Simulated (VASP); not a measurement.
Set up this calculation in VASP 6.6.1, as the native input.

```yaml
Task: relaxation of cell and atoms
Functional: PBE
Potentials_or_basis: VASP PAW PBE potentials, release 64 (Ba_sv, Fe, O)
Cutoff: 520 eV
k_mesh: 5 × 5 × 5
Occupations: gaussian, width 0.15 eV
Spin: collinear spin, ferromagnetic start
Starting_moments: "[0.0, 3.0, 0.0, 0.0] μB"
Further_INCAR_settings: PREC = Normal; ALGO = Fast; EDIFF = 0.0001; IBRION = 2; EDIFFG = -0.08; NSW = 24; ISIF = 3
```

The structure of BaFeO2 lies in POSCAR:

```
BaFeO2
1.0
    1.6526098100      0.9541347200      5.6897149600
   -1.6526098100      0.9541347200      5.6897149600
    0.0000000000     -1.9082694400      5.6897149600
Ba Fe O
1 1 2
Direct
    0.0000000000      0.0000000000      0.0000000000
    0.5000000000      0.5000000000      0.5000000000
    0.7703652400      0.7703652400      0.7703652400
    0.2296347600      0.2296347600      0.2296347600
```

The cell was built by a generator and needn't be a form met in nature.

The input as run:

INCAR

```
SYSTEM = BaFeO2
PREC = Normal ; ENCUT = 520
EDIFF = 1E-4 ; ISMEAR = 0
SIGMA = 0.15 ; LREAL = .False.
LASPH = .True. ; NELM = 60
ALGO = Fast ; ISIF = 3
LWAVE = .False. ; LCHARG = .False.
ISPIN = 2 ; MAGMOM = 0 3 0 0
LORBIT = 11 ; LMAXMIX = 4
GGA = PE ; IBRION = 2
NSW = 24 ; EDIFFG = -0.08
```

KPOINTS

```
Automatic mesh
0
Gamma
  5 5 5
  0 0 0
```

Potentials or basis: VASP PAW PBE potentials, release 64 (Ba_sv, Fe, O).

Run with:

```sh
$ cat potpaw_PBE.64/Ba_sv/POTCAR potpaw_PBE.64/Fe/POTCAR potpaw_PBE.64/O/POTCAR > POTCAR
$ mpirun -np 1 vasp_std > vasp.out
```

It gave:

- Relaxed volume: 14.96 Å³/atom
- Relaxed cell: a = 5.958 Å, b = 5.958 Å, c = 5.958 Å, α = 34.28°, β = 34.28°, γ = 34.28°
- Space group after relaxing (to 0.05 Å): R-3m (No. 166)
- Energy gained by relaxing: 68.7 meV/atom
- Ionic steps: 6
- Pressure after relaxing: -0.6 GPa
- Largest force after relaxing: 0.043 eV/Å
- Band gap on the k mesh: 0.35 eV, indirect (least direct gap 0.50 eV)
- Net moment: 4.00 μB per cell
- Site moments: Ba -0.03; Fe +3.60; O +0.17 μB
- Valence electrons inside the program's atomic spheres: Ba 8.09; Fe 6.51; O 4.94

Caveat: the k mesh is coarse (spacing up to 0.45 Å⁻¹), so the values aren't converged; spin-orbit coupling is left out, which moves the levels of the heavy elements; an odd mesh through Γ misses points on the zone boundary, where band edges often lie; a cell with one magnetic atom can't hold antiferromagnetic order, which such compounds often take; the relaxation stopped at a loose force limit of 0.08 eV/Å, so its end isn't a converged minimum.

Wall time 2.5 min on 1 thread of Intel(R) Xeon(R) Platinum 8488C (Sapphire Rapids), with other jobs on the host, peak memory 0.27 GiB.
